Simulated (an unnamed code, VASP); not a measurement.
# Ir (Ir(111) film of 3 layers) in two plane-wave programs

Aim: how closely do two programs agree when they are given the same cell, functional and k mesh? Of the first pair: The structure shown is the start of the unnamed-code relaxation below; VASP solves that cell, so the two are compared at the walk's first step.

Calculated with the unnamed code; plane waves, with VASP 6.6.1 beside it; LDA.

## 1. Starting point

The cell holds 3 atoms: 3 Ir. Cell: a = 2.715 Å, b = 2.715 Å, c = 32.668 Å, α = 90.0°, β = 90.0°, γ = 120.0°. It derives from Ir. Vacuum lies along c. The height across the vacuum is the one that the program set for its solve, not the one typed.

## 2. The unnamed code: relaxation, LDA

The unnamed code runs on its default PAW (the set named soft_2) files.

The two programs are compared at the cell with which this relaxation starts, whose forces are those of its first step.

The input, input.yaml:

```yaml
crystal:
  lattice:
    - [2.71529, 0.0, 0.0]
    - [-1.35765, 2.35151, 0.0]
    - [0.0, 0.0, 15.43405]
  atoms:
    - { symbol: Ir, position: [0.0, 0.0, 0.35635494] }
    - { symbol: Ir, position: [0.33333333, 0.66666667, 0.5] }
    - { symbol: Ir, position: [0.66666667, 0.33333333, 0.64364506] }
  periodic: [true, true, false]
kpoints:
  mp_grid: { grid: [9, 9, 1] }
hamiltonian:
  xc: lda
scf:
  occupations: { method: gaussian, width: 0.1 }
output:
  forces: true
  stress: true
  eigenvalues: true
relax:
  adjacent_minimum: "off"
  f_tol: 0.05
  max_steps: 80
  cell: { stress_2d_tol: 0.02 }
```

Launch:

```console
> dft run input.yaml --threads 4 --pin off --max-ram 16384MiB --backend cpu --events-out ev --progress --plain --runs-dir out
```

Numbers of over 12 decimals in the logs are rounded to 6 here.

What it wrote:

```text
Warning: crystal.periodic: the lattice vector that does not repeat stood 0.000° off the slab's normal, 15.434 Å along it as the deck builds it. The run solves the slab on a vector along the normal, 32.668 Å long, with every atom where it was (on the deck's vector they left 11.00 Å outside them, and the widest stretch free of ions among them is 2.22 Å). A fractional position that the run reports is one of the run's ce [...]
The last accepted step is kept in <dir> (removed where the run ends without a failure and the disk answers)
crystal.periodic: the lattice vector that does not repeat stood 0.000° off the slab's normal, 15.434 Å along it as the deck builds it. The run solves the slab on a vector along the normal, 32.668 Å long, with every atom where it was (on the deck's vector they left 11.00 Å outside them, and the widest stretch free of ions among them is 2.22 Å). A fractional position that the run reports is one of the run's cell, which [...]
Engine: dft, aarch64-unknown-linux-gnu
Pseudopotentials: kind: paw
Pseudopotential: Ir, paw, valence charge 17, recommended cutoff 420 eV (normal), Ir.paw
Functional definition: SPW92
  exchange = slater_x
  correlation = pw_c
Crystal: 3 atoms, lattice volume = 208.587 Å³
Basis set: ecut = 420 eV, 4099 PW (Γ)
Bands: 31, of which v1, the nominal top of the filled ones, is band 26 counted from 1 (25 counted from 0)
Symmetry: 12 space group operations
Space group: P-3m1 (ITA 164), of the structure as read, at distance tolerance 5.9e-5 Å
k-points: 12 of 81
Non-local potential: Ir, projectors of the file, l = 0: 3, l = 1: 2, l = 2: 2, l = 3: 1
PAW form: soft (Blöchl's): semilocal exchange-correlation on the pseudo side does not see the compensation charge
PAW frozen core: Ir, regenerated for the run's functional, and the local potential with it (the file was generated under x = pbe(κ = 0.804, μ = 0.219515), c = pbe(β = 0.066725))
PAW one-centre angular grid: Ir, 590 points (default); XC on 64 Gauss nodes
Initial density: superposition of atomic densities (neutral atoms: chi_scale 0, normalization atom), corrected by the library's trained network
Initial wavefunctions: pseudopotential atomic-orbital guess
Functional: x = slater, c = lda
SCF iter   1: F=—  HF=-34987.746899 eV  |F-HF|=—  |Δ(HF+E_count)|=         —  Δρ=4.13e-3  dr2=1.53e-2  ethr=1.77e-3  ⟨swp⟩=13.4  Hψ=2764  notcnv=0
preconditioner: auto → LDOS  [metal: Δε(μ)=0.066 eV  Ē_g=6.231 eV  σ=0.100 eV  W_gap=0.35  n_scr=22 (ndim 8)  ℏωp=13.4 eV  f_vac=0.736  D(μ)=4.53/eV (n_scr^D=20)  β→1.0]
SCF iter   2: F=—  HF=-34987.753485 eV  |F-HF|=—  |Δ(HF+E_count)|=   6.59e-3  Δρ=3.22e-3  dr2=2.30e-2  ethr=3.00e-5  ⟨swp⟩=4.4  Hψ=1227  notcnv=0  defer=5
SCF iter   3: F=—  HF=-34987.748872 eV  |F-HF|=—  |Δ(HF+E_count)|=   4.61e-3  Δρ=7.54e-4  dr2=1.52e-3  ethr=3.00e-5  ⟨swp⟩=3.3  Hψ=745  notcnv=0  defer=5
[...]
SCF iter   4: F=—  HF=-34987.973433 eV  |F-HF|=—  |Δ(HF+E_count)|=   1.30e-8  Δρ=1.12e-6  dr2=2.45e-9  ethr=9.31e-11  ⟨swp⟩=3.8  Hψ=853  notcnv=0
SCF iter   5: F=—  HF=-34987.973433 eV  |F-HF|=—  |Δ(HF+E_count)|=  4.51e-10  Δρ=1.85e-7  dr2=3.48e-11  ethr=4.81e-12  ⟨swp⟩=3.2  Hψ=885  notcnv=0
SCF iter   6: F=—  HF=-34987.973433 eV  |F-HF|=—  |Δ(HF+E_count)|=  1.38e-10  Δρ=4.24e-8  dr2=4.13e-12  ethr=1.00e-12  ⟨swp⟩=2.0  Hψ=474  notcnv=0
SCF iter   7: F=-34987.973433 eV  HF=-34987.973433 eV  |F-HF|=7.28e-11  |Δ(HF+E_count)|=  1.60e-10  Δρ=1.67e-8  dr2=7.95e-13  ethr=1.00e-12  ⟨swp⟩=16.8  Hψ=3110  notcnv=0
SCF 6 converged in 7 iterations: F = -34987.973433 eV  dr2 = 7.95e-13
relax step   6: F+E_penalty+E_count = -34987.97343314 eV  Δ(F+E_penalty+E_count) = +7.504e-4 eV  max|allowed force component| = 7.280e-4 eV/Å  Δτ_max = 0.0000 Å  P = +0.024 N/m  Ω = 198.667 Å³  fix = [c, alpha, beta]  reactions: c +0.000 N/m  stress off target by 2.45e-2 N/m on what of the cell is left free  SCF on the basis re-selected at this cell (its energy is not comparable with the rows above)  (7 SCF iters)
[...]
relax step   7: F+E_penalty+E_count = -34987.97343256 eV  Δ(F+E_penalty+E_count) = +5.808e-7 eV  max|allowed force component| = 5.926e-5 eV/Å  Δτ_max = 0.0001 Å  P = +0.001 N/m  Ω = 198.685 Å³  energy of the carried Pulay correction = -1.112e-6 eV  fix = [c, alpha, beta]  reactions: c +0.000 N/m  (4 SCF iters, dr2 threshold 7.17e-10 eV, accepted)
[...]
relax step   8: F+E_penalty+E_count = -34987.97343510 eV  Δ(F+E_penalty+E_count) = -2.539e-6 eV  max|allowed force component| = 5.460e-5 eV/Å  Δτ_max = 0.0000 Å  P = +0.000 N/m  Ω = 198.685 Å³  fix = [c, alpha, beta]  reactions: c +0.000 N/m  stress off target by 2.97e-4 N/m on what of the cell is left free  SCF on the basis re-selected at this cell (its energy is not comparable with the rows above)  (8 SCF iters)
basis re-selected at this cell: Δ(F+E_penalty+E_count) = -2.539e-6 eV, ΔP = -0.000 N/m vs the last step (what re-selecting the basis moved, of the pressure what is left beyond the Pulay correction that the steps carried, after the strain that the cell walked since its last selection, with what the two solves' SCF thresholds leave and, on support functions, any second-order correction that the steps lacked; it is no m [...]
SCF converged after 8 iterations
Free energy (F): -34987.973435 eV
Harris-Foulkes:  -34987.973435 eV  (|F-HF|=7.28e-11)
Internal energy: -34987.952604 eV  (E = F + TS)
E sigma→0 (E₀):  -34987.963019 eV
Entropy (-TS):   -0.020832 eV (-6.944 meV/atom)
Fermi energy:    -5.667320 eV
--- Per-component energies (eV) ---
  E_band       = -1847.296674
  E_kinetic    = 1871.763003
  E_local      = -238081.509553  (includes V_loc(G=0)·N_el)
  E_nonlocal   = 241.303757
  E_hartree    = 117867.619016
  E_xc         = -798.290378
  E_vxc        = -898.375618  (∫ρ·V_xc dr)
  E_paw        = -26860.544022  (= ΣΔE_a)
  E_vpaw       = -715.716572  (= ΣTr[D̂ρ^β])
  E_aug_tail   = 0.000154  (compensation charges beyond the density's cutoff)
  E_ewald      = 110770.470613
  E_core_change = 1.234806  (= ΣΔE_core)
  E_smearing   = -0.020832  (= −TS)
  E_closure    = 0.000000  (closes the sum)
  Σ components = -34987.973435   (vs F -34987.973435, Δ=0.00e0)
--- Forces (eV/Å), atoms counted from 1 ---
  atom   1  Ir    -0.00000000    -0.00000000     0.00005460
  atom   2  Ir     0.00000000     0.00000000     0.00000000
  atom   3  Ir     0.00000000     0.00000000    -0.00005460
  max |Σ_I F_I| component: 4.63e-18 eV/Å
--- 2D stress c σ (N/m, compression-positive) ---
        0.000297      -0.000000       0.000000
       -0.000000       0.000297       0.000000
        0.000000       0.000000       0.000000
  P = ½ c Tr σ = 0.0003 N/m
--- Band table (eV; the first three rows and the last of 12) ---
  k-point 0: bands = [... 22 lower, -8.9168, -7.0952, -6.8400, -6.8400, -5.9634, -5.9634, -5.6486, -4.8916, ... 1 higher]
  k-point 1: bands = [... 22 lower, -8.4818, -7.8829, -7.1528, -7.0348, -6.7262, -5.9567, -5.0290, -4.8680, ... 1 higher]
  k-point 2: bands = [... 22 lower, -8.2011, -7.8423, -7.2659, -6.8610, -6.4213, -6.0225, -4.8230, -3.7703, ... 1 higher]
  k-point 11: bands = [... 22 lower, -7.3285, -7.3285, -5.5998, -5.5998, -5.1721, 0.4491, 0.6147, 0.6147, ... 1 higher]
--- Relaxed structure (6 steps of the walk, 5 accepted, 2 SCFs on fresh bases) ---
  F+E_penalty+E_count = -34987.97343510 eV   max|allowed force component| = 5.460e-5 eV/Å   (the final SCF, on the basis selected at the relaxed cell)
  cell:  # Å, volume = 198.6847 Å³
    - [2.650056, 2.817397648187728e-6, 0]
    - [-1.325030, 2.295014, 0]
    - [0, 0, 32.668100153172]
  atoms:
    - { symbol: Ir, position: [1.335769114810566e-18, 0, 0.169860] }
    - { symbol: Ir, position: [0.333333, 0.666667, 0.236225] }
    - { symbol: Ir, position: [0.666667, 0.333333, 0.302590] }
```

Elapsed: 14 s, on 4 threads of Arm Neoverse V1, shared host; peak memory 0.48 GiB.

## 3. VASP: single point, LDA, start cell, pair 1

The same cell, functional (in two slightly different forms), mesh and smearing now go to VASP, with its own data sets.

Lines of VASP's logs that name or quote its potential files are left out.

The input, INCAR:

```
SYSTEM = Ir
PREC = Accurate
ENCUT = 400
EDIFF = 1E-06
NELM = 120
ISMEAR = 0
SIGMA = 0.1
LREAL = .FALSE.
ALGO = Normal
GGA = CA
NBANDS = 19
LASPH = .TRUE.
LORBIT = 11
LWAVE = .FALSE.
LCHARG = .FALSE.
ISIF = 2
LDIPOL = .TRUE.
IDIPOL = 3
DIPOL = 0.5 0.5 0.236
LVHAR = .TRUE.
GGA_COMPAT = .FALSE.
NELMDL = -8
KPAR = 2
```

The input, POSCAR:

```
Ir
1.0
    2.7152900000      0.0000030000      0.0000000000
   -1.3576470000      2.3515090000      0.0000000000
    0.0000000000      0.0000000000     32.6681000000
Ir
3
Direct
    0.0000000000      0.0000000000      0.1683599597
    0.3333329461      0.6666663832      0.2362250942
    0.6666664730      0.3333331916      0.3040902287
```

The input, KPOINTS:

```
Automatic mesh
0
Gamma
9 9 1
0 0 0
```

PAW data sets: Ir (LDA family, release 64).

Launch:

```console
> mpirun -np 2 vasp_std
```

What it wrote:

```text
[banner, memory and clock lines left out]
running    2 mpi-ranks, on    1 nodes
 distrk:  each k-point on    1 cores,    2 groups
 distr:  one band on    1 cores,    1 groups

 POSCAR found type information on POSCAR Ir
 POSCAR found :  1 types and       3 ions
 LDA part: xc-table for (Slater(with rela. corr.)+CA(PZ))
 , standard interpolation
 POSCAR, INCAR and KPOINTS ok, starting setup
 FFT: planning ... GRIDC
 FFT: planning ... GRID_SOFT
 FFT: planning ... GRID
 WAVECAR not read
 entering main loop
       N       E                     dE             d eps       ncg     rms          rms(c)
DAV:   1     0.206055143347E+03    0.20606E+03   -0.84496E+03   456   0.882E+02
DAV:   2    -0.133443167768E+02   -0.21940E+03   -0.20552E+03   606   0.309E+02
DAV:   3    -0.297015193144E+02   -0.16357E+02   -0.15237E+02   599   0.804E+01
DAV:   4    -0.304333008101E+02   -0.73178E+00   -0.66560E+00   587   0.163E+01
DAV:   5    -0.304738373795E+02   -0.40537E-01   -0.37148E-01   640   0.250E+00
DAV:   6    -0.304746892863E+02   -0.85191E-03   -0.84587E-03   600   0.348E-01
DAV:   7    -0.304747252321E+02   -0.35946E-04   -0.35945E-04   669   0.563E-02
DAV:   8    -0.304747260337E+02   -0.80160E-06   -0.80156E-06   534   0.830E-03    0.227E+01
DAV:   9    -0.288803876251E+02    0.15943E+01   -0.40908E+00   568   0.217E+01    0.992E+00
DAV:  10    -0.303141380077E+02   -0.14338E+01   -0.10780E+01   656   0.348E+01    0.978E+00
DAV:  11    -0.286029105411E+02    0.17112E+01   -0.61356E+00   685   0.272E+01    0.139E+00
DAV:  12    -0.285942612657E+02    0.86493E-02   -0.16023E-01   540   0.373E+00    0.206E-01
DAV:  13    -0.285938839760E+02    0.37729E-03   -0.59162E-03   581   0.687E-01    0.120E-01
DAV:  14    -0.285937300379E+02    0.15394E-03   -0.42676E-04   650   0.154E-01    0.325E-02
[...]
DAV:  18    -0.285937487461E+02   -0.96590E-05   -0.22116E-06   350   0.118E-02    0.262E-03
DAV:  19    -0.285937533819E+02   -0.46357E-05   -0.25033E-07   325   0.360E-03    0.139E-03
DAV:  20    -0.285937627266E+02   -0.93448E-05   -0.15985E-06   375   0.417E-03    0.986E-04
DAV:  21    -0.285937664486E+02   -0.37219E-05   -0.19595E-07   319   0.186E-03    0.661E-04
DAV:  22    -0.285937698216E+02   -0.33730E-05   -0.11333E-07   308   0.148E-03    0.290E-04
DAV:  23    -0.285937713853E+02   -0.15637E-05   -0.78781E-08   303   0.976E-04    0.173E-04
DAV:  24    -0.285937724537E+02   -0.10684E-05   -0.48063E-08   297   0.902E-04    0.306E-04
DAV:  25    -0.285937728657E+02   -0.41198E-06   -0.25479E-08   297   0.672E-04
   1 F= -.28593773E+02 E0= -.28582190E+02  d E =-.231666E-01
```

From OUTCAR (step 3):

```text
ion  position               nearest neighbor table
   1  0.000  0.000  0.168-   2 2.72   2 2.72   2 2.72
   2  0.333  0.667  0.236-   1 2.72   1 2.72   3 2.72   3 2.72   3 2.72   1 2.72
   3  0.667  0.333  0.304-   2 2.72   2 2.72   2 2.72

  LATTYP: Found a hexagonal cell.
 ALAT       =     2.7152900000
 C/A-ratio  =    12.0311642587

 Subroutine GETGRP returns: Found 12 space group operations
 (whereof  6 operations were pure point group operations)

The static configuration has the point symmetry C_3v.
 The point group associated with its full space group is D_3d.

 Found     12 irreducible k-points:

   k-points           NKPTS =     12   k-points in BZ     NKDIM =     12   number of bands    NBANDS=     19

   dimension x,y,z NGX =    18 NGY =   18 NGZ =  216
   dimension x,y,z NGXF=    36 NGYF=   36 NGZF=  432

   ENCUT  =  400.0 eV  29.40 Ry    5.42 a.u.   4.43  4.43 53.27*2*pi/ulx,y,z

   NELECT =      27.0000    total number of electrons

 k-points in reciprocal lattice and weights: Automatic mesh
   0.00000000  0.00000000  0.00000000       0.012
   0.11111111 -0.00000000  0.00000000       0.074
   0.22222222  0.00000000  0.00000000       0.074
   0.33333333 -0.00000000  0.00000000       0.074
   0.44444444  0.00000000  0.00000000       0.074
   0.11111111  0.11111111  0.00000000       0.074
   0.22222222  0.11111111  0.00000000       0.148
   0.33333333  0.11111111  0.00000000       0.148
   0.44444444  0.11111111  0.00000000       0.074
   0.22222222  0.22222222  0.00000000       0.074
   0.33333333  0.22222222  0.00000000       0.148
   0.33333333  0.33333333  0.00000000       0.025

 dipolmoment           0.000000      0.000000     -0.000001 electrons x Angstroem

 average (electrostatic) potential at core
       1 -61.1381       2 -61.6808       3 -61.1381

 E-fermi :  -2.4502

 k-point     1 :       0.0000    0.0000    0.0000
  band No.  band energies     occupation
    ...
     12      -3.6362      2.00000
     13      -3.5274      2.00000
     14      -3.5274      2.00000
     15      -2.7350      1.99994
     16      -2.7350      1.99994
     17      -2.2088      0.00064
     18      -1.7912      0.00000
     19      -1.7912      0.00000

 k-point     2 :       0.1111   -0.0000    0.0000
  band No.  band energies     occupation
    ...
     12      -4.4038      2.00000
     13      -3.7612      2.00000
     14      -3.6932      2.00000
     15      -3.3567      2.00000
     16      -2.7313      1.99993
     17      -1.8302      0.00000
     18      -1.7707      0.00000
     19      -0.0293      0.00000

 k-point     3 :       0.2222    0.0000    0.0000
  band No.  band energies     occupation
    ...
     12      -4.3776      2.00000
     13      -3.8895      2.00000
     14      -3.5317      2.00000
     15      -3.0979      2.00000
     16      -2.7867      2.00000
     17      -1.7305      0.00000
     18      -0.6514      0.00000
     19       1.9442      0.00000

  Total       -6.1913582     -6.1913602     -4.1942771     -0.0000016      0.0000000      0.0000000
  in kB      -47.5564572    -47.5564726    -32.2166722     -0.0000121      0.0000000      0.0000000
  external PRESSURE =     -42.4432007 kB  Pullay stress =       0.0000000 kB

  energy-cutoff  :      400.00
  volume of cell :      208.59
      direct lattice vectors                 reciprocal lattice vectors
     2.715290000  0.000003000  0.000000000     0.368284552  0.212629600  0.000000000
    -1.357647000  2.351509000  0.000000000    -0.000000470  0.425258573  0.000000000
     0.000000000  0.000000000 32.668100000     0.000000000  0.000000000  0.030610902

 POSITION                                       TOTAL-FORCE (eV/Angst)
 -----------------------------------------------------------------------------------
      0.00000      0.00000      5.50000         0.000000      0.000000      0.945402
     -0.00000      1.56767      7.71702         0.000000      0.000000      0.000000
      1.35764      0.78384      9.93405         0.000000     -0.000000     -0.945402
 -----------------------------------------------------------------------------------
    total drift:                                0.000067      0.000067      0.000016

  FREE ENERGIE OF THE ION-ELECTRON SYSTEM (eV)
  ---------------------------------------------------
  free  energy   TOTEN  =       -28.5937728657 eV

  energy  without entropy=      -28.5706063127  energy(sigma->0) =      -28.58218959

 vacuum level on the upper side and lower side of the slab         3.245         3.245

 total charge
# of ion       s       p       d       tot
------------------------------------------
    1        0.667   0.563   6.926   8.156
    2        0.663   0.711   6.977   8.351
    3        0.667   0.563   6.926   8.156
--------------------------------------------------
tot          1.997   1.838  20.829  24.664

[... 3 further parts left out ...]
```

The run ends at a pressure of -4.24 GPa, with forces up to 0.95 eV/Å.

## 4. Comparison

Known differences besides the potentials themselves: the two LDA forms differ slightly; the unnamed code cuts the interaction across the vacuum, VASP repeats the sheet with a dipole correction (LDIPOL); the data sets hold 51 valence electrons in the unnamed code (on its default PAW (the set named soft_2) files) and 27 in VASP; the cutoff is 420 eV in the unnamed code and 400 eV in VASP; VASP's log shows a relativistic correction to its local exchange, the unnamed code's none. Total energies have different zeros and are not compared.

Forces (eV/Å; atoms numbered as in POSCAR):

```csv
atom,"unnamed code x, y, z","VASP x, y, z"
Ir1,"0.000, 0.000, 1.039","0.000, 0.000, 0.945"
Ir2,"0.000, 0.000, 0.000","0.000, 0.000, 0.000"
Ir3,"0.000, 0.000, -1.039","0.000, 0.000, -0.945"
```

The forces differ by 44 meV/Å r.m.s., which is 9.9 % of the r.m.s. force of 0.446 eV/Å (both taken over all components). Where the cell holds vacuum, a pressure given here is an average over it and none of the material.

## 5. The unnamed code: relaxation, LDA

This run makes the geometry at which the two programs are then compared.

The structure compared here is the end of the unnamed-code relaxation.

This is the run of step 2 again, met here at its other cell.

## 6. VASP: single point, LDA, relaxed cell, pair 2

The same cell, functional (in two slightly different forms), mesh and smearing now go to VASP, with its own data sets.

INCAR is that of step 3.

The input, POSCAR:

```
Ir
1.0
    2.6500555643      0.0000028174      0.0000000000
   -1.3250302221      2.2950140314      0.0000000000
    0.0000000000      0.0000000000     32.6681001532
Ir
3
Direct
    0.0000000000      0.0000000000      0.1698600044
    0.3333333333      0.6666666667      0.2362250931
    0.6666666667      0.3333333333      0.3025901818
```

KPOINTS is that of step 3.

Launch:

```console
> mpirun -np 2 vasp_std
```

What it wrote:

```text
[... set-up lines as in an earlier step ...]
 entering main loop
       N       E                     dE             d eps       ncg     rms          rms(c)
DAV:   1     0.216063511532E+03    0.21606E+03   -0.85896E+03   464   0.887E+02
DAV:   2    -0.156232520541E+02   -0.23169E+03   -0.22157E+03   611   0.315E+02
DAV:   3    -0.300459689397E+02   -0.14423E+02   -0.13729E+02   534   0.814E+01
DAV:   4    -0.305561893563E+02   -0.51022E+00   -0.46395E+00   603   0.162E+01
[...]
DAV:  20    -0.287740939092E+02   -0.23900E-05   -0.32797E-07   319   0.406E-03    0.806E-04
DAV:  21    -0.287740971457E+02   -0.32365E-05   -0.56929E-07   339   0.312E-03    0.474E-04
DAV:  22    -0.287740977660E+02   -0.62032E-06   -0.24624E-08   297   0.112E-03
   1 F= -.28774098E+02 E0= -.28763695E+02  d E =-.208062E-01
```

From OUTCAR (step 6):

```text
  Total        0.7784327      0.7784327      0.5423281     -0.0000000      0.0000000     -0.0000000
  in kB        6.2772177      6.2772177      4.3732892     -0.0000000      0.0000000     -0.0000000
  external PRESSURE =       5.6425749 kB  Pullay stress =       0.0000000 kB

 POSITION                                       TOTAL-FORCE (eV/Angst)
 -----------------------------------------------------------------------------------
      0.00000      0.00000      5.54900        -0.000000     -0.000000     -0.125465
     -0.00000      1.53001      7.71703         0.000000      0.000000     -0.000000
      1.32503      0.76501      9.88505         0.000000      0.000000      0.125465
 -----------------------------------------------------------------------------------
    total drift:                               -0.000000      0.000000     -0.000249

  FREE ENERGIE OF THE ION-ELECTRON SYSTEM (eV)
  ---------------------------------------------------
  free  energy   TOTEN  =       -28.7740977660 eV

  energy  without entropy=      -28.7532916159  energy(sigma->0) =      -28.76369469

[... 1 part as in an earlier step ...]

[... 2 further parts left out ...]
[key lines of the parts left out:]
E-fermi :  -2.2415
```

The run ends at a pressure of 0.56 GPa, with forces up to 0.13 eV/Å.

(Part 1 of 2 ends here.)

[Lines on the potential files, build, host, timing and source positions are cut from VASP's logs without a mark.]

[Logs are printed without paths, hosts, clocks, repeated set-up lines and the standing remarks that a program may print on its own settings, such as how far it seeks lower states.]

[Hosts, paths, dates, database ids (printed as entryN), source tags and the programs' standing remarks are cut or masked in the printed files.]

[VASP runs that did not converge can be left out without a line of their own.]
